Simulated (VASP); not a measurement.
# LuP (P1) in VASP: single point with PBE

Aim: the single point of LuP with PBE.

All numbers are computed with VASP 6.6.1; they aren't measurements. Logs are shortened: lines on timing, memory, paths and dates and some standing lists are left out, and cuts for length are marked.

### Step 1. The cell of the first run

The typed cell holds 2 atoms: a = 3.644 Å, b = 3.599 Å, c = 3.561 Å, α = 59.41°, β = 60.56°, γ = 60.47°.

### Step 2. Single point, PBE

The input, INCAR:

```
PREC     = Accurate       # precision mode
ENCUT    = 600            # plane-wave cutoff, eV
EDIFF    = 1E-6           # SCF threshold, eV
ISMEAR   = -1             # smearing method
SIGMA    = 0.1            # smearing width, eV
LREAL    = False          # projectors in reciprocal space
LASPH    = True           # aspherical terms in the spheres
NELM     = 120            # most SCF steps
ALGO     = Normal         # electronic algorithm
ISIF     = 2              # what is computed and relaxed
LWAVE    = False          # write WAVECAR
LCHARG   = False          # write CHGCAR
GGA      = PE             # functional
NBANDS   = 22             # bands
GGA_COMPAT= False
```

The input, KPOINTS:

```
Automatic mesh
0
Gamma
  6 6 6
```

The input, POSCAR:

```
LuP
1.0
   -0.0426230000      2.5682330000      2.5853440000
    2.5508780000      0.0033640000      2.5393570000
    2.5325780000      2.5039460000      0.0216640000
Lu P
1 1
Direct
    0.0093460000      0.0287720000      0.9821500000
    0.5042350000      0.4710580000      0.4974440000
```

Potentials or basis: VASP PAW PBE potentials, release 64 (Lu, P).

Run with:

```
> cat potpaw_PBE.64/Lu/POTCAR potpaw_PBE.64/P/POTCAR > POTCAR
> mpirun -np 1 vasp_std > vasp.out
```

OUTCAR:

```text
PREC = Accurate
   ENCUT = 600
   EDIFF = 1E-6
   ISMEAR = -1
   LREAL = False
   LASPH = True
   NELM = 120
   ISIF = 2
   GGA = PE

 ion  position               nearest neighbor table
   1  0.009  0.029  0.982-   2 2.40   2 2.46   2 2.52   2 2.57   2 2.68   2 2.71
   2  0.504  0.471  0.497-   1 2.40   1 2.46   1 2.52   1 2.57   1 2.68   1 2.71

  LATTYP: Found a triclinic cell.
 ALAT       =     3.6443985870
 B/A-ratio  =     1.3910752043
 C/A-ratio  =     0.9876390828
 COS(alpha) =     0.0018322842
 COS(beta)  =     0.4928561631
 COS(gamma) =     0.7142003725

  Lattice vectors:

 A1 = (   0.0426230000,  -2.5682330000,  -2.5853440000)
 A2 = (   0.0609230000,  -5.0688150000,  -0.0676510000)
 A3 = (  -2.5508780000,  -0.0033640000,  -2.5393570000)

Analysis of symmetry for initial positions (statically):
=====================================================================
 Subroutine PRICEL returns:
 Original cell was already a primitive cell.

 Routine SETGRP: Setting up the symmetry group for a
 triclinic supercell.

 Subroutine GETGRP returns: Found  1 space group operations
 (whereof  1 operations were pure point group operations)
 out of a pool of  2 trial point group operations.

The static configuration has the point symmetry C_1 .

Analysis of symmetry for dynamics (positions and initial velocities):
=====================================================================
 Subroutine PRICEL returns:
 Original cell was already a primitive cell.

 Routine SETGRP: Setting up the symmetry group for a
 triclinic supercell.

 Subroutine GETGRP returns: Found  1 space group operations
 (whereof  1 operations were pure point group operations)
 out of a pool of  2 trial point group operations.

The dynamic configuration has the point symmetry C_1 .

 Subroutine INISYM returns: Found  1 space group operations
 (whereof  1 operations are pure point group operations),
 and found     1 'primitive' translations

----------------------------------------------------------------------------------------

                                     Primitive cell

  volume of cell :      33.1369

  direct lattice vectors                    reciprocal lattice vectors
    -0.042623000  2.568233000  2.585344000    -0.191880725  0.192409365  0.192496390
     2.550878000  0.003364000  2.539357000     0.193678828 -0.197619601  0.199504729
     2.532578000  2.503946000  0.021664000     0.196546920  0.202285796 -0.197706626
[... 80 lines left out ...]
   LSORBIT =      F    spin-orbit coupling
   LASPH  =      T    aspherical Exc in radial PAW
   ENCUT  =  600.0 eV  44.10 Ry    6.64 a.u.   7.28  7.19  7.11*2*pi/ulx,y,z
   NELM   =    120;   NELMIN=  2; NELMDL= -5     # of ELM steps
   EDIFF  = 0.1E-05   stopping-criterion for ELM
   LREAL  =      F    real-space projection
   EDIFFG = 0.1E-04   stopping-criterion for IOM
   NSW    =      0    number of steps for IOM
   IBRION =     -1    ionic relax: 0-MD 1-quasi-New 2-CG
   NFREE  =      0    steps in history (QN), initial steepest desc. (CG)
   ISIF   =      2    stress and relaxation
   ISYM   =      2    0-nonsym 1-usesym 2-fastsym
   POTIM  = 0.5000    time-step for ionic-motion
   TEBEG  =    0.0;   TEEND  =   0.0 temperature during run
   PSTRESS=    0.0 pullay stress
   NELECT =      30.0000    total number of electrons
   NUPDOWN=      -1.0000    fix difference up-down
   EMIN   =  10.00;   EMAX   =-10.00  energy-range for DOS
   EFERMI =   0.00;   METHOD = LEGACY
   ISMEAR =    -1;   SIGMA  =   0.10  broadening in eV -4-tet -1-fermi 0-gaus
   EFERMI_NEDOS =   21; number of points for ismear=-14 and -15
   IALGO  =     38    algorithm
   IMIX   =      4    mixing-type and parameters
     AMIX     =   0.40;   BMIX     =  1.00
     AMIX_MAG =   1.60;   BMIX_MAG =  1.00
  volume/ion in A,a.u.               =      16.57       111.81
  Fermi-wavevector in a.u.,A,eV,Ry     =   1.583718  2.992793 34.125615  2.508162
  Thomas-Fermi vector in A             =   2.683446
   LORBIT       =      0    0 simple, 1 ext, 2 COOP (PROOUT), +10 PAW based schemes
   GGA     = PE    functional components
   LHFCALC =     F    Hartree Fock is set to
   AEXX    =    0.0000 exact exchange contribution
   IVDW    =     0    specifies the selected vdW correction
   LEPSILON=     F    determine dielectric tensor
   LRPA    =     F    only Hartree local field effects (RPA)
 non-spin polarized calculation
  energy-cutoff  :      600.00
  volume of cell :       33.14
 maximum number of plane-waves:      1122
 NGX is ok and might be reduce to    30
   NGX = 15   NGY = 15   NGZ = 15

 number of electron      30.0000000 magnetization

 Free energy of the ion-electron system (eV)
  ---------------------------------------------------
  ext. energy  EPLUGINS =         0.00000000
  ---------------------------------------------------
  free energy    TOTEN  =       -11.97279851 eV

  energy without entropy =      -11.96638803  energy(sigma->0) =      -11.96959327

 E-fermi :   5.8473     XC(G=0): -12.1940

 val. band max:        5.7189189408   @ k =   0.5000   0.5000   0.0000
 cond. band min:       5.9844548255   @ k =   0.0000   0.3333   0.3333
 fundamental gap:      0.2655358847
 Fermi energy:         5.8472517649

 k-point     1 :       0.0000    0.0000    0.0000
  band No.  band energies     occupation
      1     -49.1350      2.00000
      2     -19.8250      2.00000
      3     -19.7846      2.00000
      4     -19.7749      2.00000
      5      -6.3400      2.00000
      6       1.6721      2.00000
[... 589 lines left out ...]
     21      15.2540      0.00000
     22      16.5188      0.00000

 [... further k-points ...]

------------------------ aborting loop because EDIFF is reached ----------------------------------------

  FORCE on cell =-STRESS in cart. coord.  units (eV):
  Direction    XX          YY          ZZ          XY          YZ          ZX
  --------------------------------------------------------------------------------------
  -------------------------------------------------------------------------------------
  Total        7.0306258      7.4096984      8.2335516      0.3427902     -0.1227719     -0.4163011
  in kB      339.9320999    358.2603280    398.0937906     16.5739706     -5.9360442    -20.1282370
  external PRESSURE =     365.4287395 kB  Pullay stress =       0.0000000 kB

 VOLUME and BASIS-vectors are now :
 -----------------------------------------------------------------------------
  energy-cutoff  :      600.00
  volume of cell :       33.14
      direct lattice vectors                 reciprocal lattice vectors
    -0.042623000  2.568233000  2.585344000    -0.191880725  0.192409365  0.192496390
     2.550878000  0.003364000  2.539357000     0.193678828 -0.197619601  0.199504729
     2.532578000  2.503946000  0.021664000     0.196546920  0.202285796 -0.197706626

 POSITION                                       TOTAL-FORCE (eV/Angst)
 -----------------------------------------------------------------------------------
      2.56037      2.48335      0.11850        -1.301742      0.289137     -2.099949
      2.43994      2.54215      2.51058         1.301742     -0.289137      2.099949
 -----------------------------------------------------------------------------------
    total drift:                               -0.000187      0.000082     -0.000449

  FREE ENERGIE OF THE ION-ELECTRON SYSTEM (eV)
  ---------------------------------------------------
  free  energy   TOTEN  =       -11.9727985077 eV

  energy  without entropy=      -11.9663880318  energy(sigma->0) =      -11.96959327
```

Run time: 3.2 min. Hardware: 1 thread of Intel Xeon 8481C, shared host; peak memory 0.25 GiB.

Results:

- Free energy: -11.9728 eV
- Pressure: 36.5 GPa
- Largest force: 2.488 eV/Å
- Band gap on the k mesh: zero (bands 15 and 16 overlap by 0.78 eV)

Forces in eV/Å, atoms in the order of the input:
```
Lu  -1.302  0.289 -2.100
P    1.302 -0.289  2.100
```

Stress tensor (GPa, compression positive):
```
33.99  1.66 -2.01
 1.66 35.83 -0.59
-2.01 -0.59 39.81
```

Caveat: the k points lie up to 0.36 Å⁻¹ apart, too coarse for converged energies and pressures of a metal; spin-orbit coupling is left out, which moves the levels of the heavy elements; forces of over 1 eV/Å act on the atoms, so gaps and moduli don't describe the material at rest.

The gap in the log of VASP goes by the Fermi energy; the results here count the filled bands.